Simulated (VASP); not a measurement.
These are r2SCAN meta-GGA, VASP's PBE PAW potentials (set 64) (plane waves; VASP) values and carry that method's errors.

Input for VASP

**KPOINTS**
```
Automatic mesh
0
Gamma
7 5 1
0 0 0
```

### INCAR
```
! general
SYSTEM  = Ca(110) slab
PREC    = Normal
ENCUT   = 400
LREAL   = .False.
LASPH   = .True.

! electronic loop
EDIFF   = 1E-6
NELM    = 100
NELMIN  = 4
ALGO    = Normal
LMIXTAU = .True.

! smearing
ISMEAR  = 1
SIGMA   = 0.1

! functional
METAGGA = R2SCAN

! output
LWAVE   = .False.
LCHARG  = .False.
LORBIT  = 11
LVHAR   = .True.

! other
LDIPOL  = .True.
IDIPOL  = 3
DIPOL   = 0.5 0.5 0.5
```

### POSCAR
```
Ca(110) slab
1
    3.9404282420     0.0000000000     0.0000000000
    0.0000000000     5.5726068340     0.0000000000
    0.0000000000     0.0000000000    26.8014106237
Ca
6
Direct
  0.0000000000   0.0000000000   0.3162722142
  0.5000000000   0.5000000000   0.3897221939
  0.0000000000   0.0000000000   0.4631120238
  0.5000000000   0.5000000000   0.5368879762
  0.0000000000   0.0000000000   0.6102778061
  0.5000000000   0.5000000000   0.6837277858
```

POTCAR, in this order: Ca_sv (PBE.64 set). Program: vasp_std. Read from the step before: WAVECAR.

Output

**OSZICAR**
```
       N       E                     dE             d eps       ncg     rms          rms(c)
DAV:   1    -0.406023959656E+02   -0.40602E+02   -0.10766E-03   892   0.846E-02    0.728E-03
DAV:   2    -0.406023804904E+02    0.15475E-04   -0.14012E-04  1096   0.357E-02    0.458E-03
DAV:   3    -0.406023654145E+02    0.15076E-04   -0.19785E-05   780   0.190E-02    0.343E-03
DAV:   4    -0.406023296366E+02    0.35778E-04   -0.31262E-05   700   0.274E-02    0.128E-03
DAV:   5    -0.406023544987E+02   -0.24862E-04   -0.11997E-05   672   0.178E-02    0.106E-03
DAV:   6    -0.406024008893E+02   -0.46391E-04   -0.23025E-05   588   0.236E-02    0.743E-04
DAV:   7    -0.406024024809E+02   -0.15917E-05   -0.73202E-06   648   0.141E-02    0.696E-04
DAV:   8    -0.406024031161E+02   -0.63518E-06   -0.31115E-06   644   0.977E-03
   1 F= -.40602403E+02 E0= -.40601213E+02  d E =-.357056E-02
```

OUTCAR:
```
------------------------ aborting loop because EDIFF is reached ----------------------------------------
  FORCE on cell =-STRESS in cart. coord.  units (eV):
  Direction    XX          YY          ZZ          XY          YZ          ZX
  --------------------------------------------------------------------------------------
  Total       -0.1161759     -1.7782834     -0.4095090      0.0000000      0.0000000      0.0000000
  in kB       -0.3162766     -4.8411893     -1.1148452      0.0000000      0.0000000      0.0000000
  external PRESSURE =      -2.0907704 kB  Pullay stress =       0.0000000 kB
  volume of cell :      588.52
      direct lattice vectors                 reciprocal lattice vectors
     3.940428242  0.000000000  0.000000000     0.253779523  0.000000000  0.000000000
     0.000000000  5.572606834  0.000000000     0.000000000  0.179449229  0.000000000
     0.000000000  0.000000000 26.801410624     0.000000000  0.000000000  0.037311469
 POSITION                                       TOTAL-FORCE (eV/Angst)
 -----------------------------------------------------------------------------------
      0.00000      0.00000      8.47654         0.000000      0.000000      0.051746
      1.97021      2.78630     10.44510         0.000000      0.000000     -0.006623
      0.00000      0.00000     12.41206         0.000000      0.000000     -0.066457
      1.97021      2.78630     14.38936         0.000000      0.000000      0.066457
      0.00000      0.00000     16.35631         0.000000      0.000000      0.006623
      1.97021      2.78630     18.32487         0.000000      0.000000     -0.051746
 -----------------------------------------------------------------------------------
    total drift:                               -0.000000      0.000000      0.000000
  FREE ENERGIE OF THE ION-ELECTRON SYSTEM (eV)
  ---------------------------------------------------
  free  energy   TOTEN  =       -40.6024031161 eV

  energy  without entropy=      -40.5988325584  energy(sigma->0) =      -40.60121293

 total charge

# of ion       s       p       d       tot
------------------------------------------
    1        2.084   5.828   0.111   8.023
    2        2.073   5.839   0.134   8.046
    3        2.073   5.840   0.135   8.048
    4        2.073   5.840   0.135   8.048
    5        2.073   5.839   0.134   8.046
    6        2.084   5.828   0.111   8.023
--------------------------------------------------
tot         12.460  35.015   0.759  48.233
```
(Selected blocks of OUTCAR.)

This is a single-point run at fixed positions. Its electronic loop converged, but the slab is not fully relaxed: forces of up to 0.066 eV/Å remain on the atoms.

The cell is a thin slab with vacuum, built from Ca (fcc): (110) face.
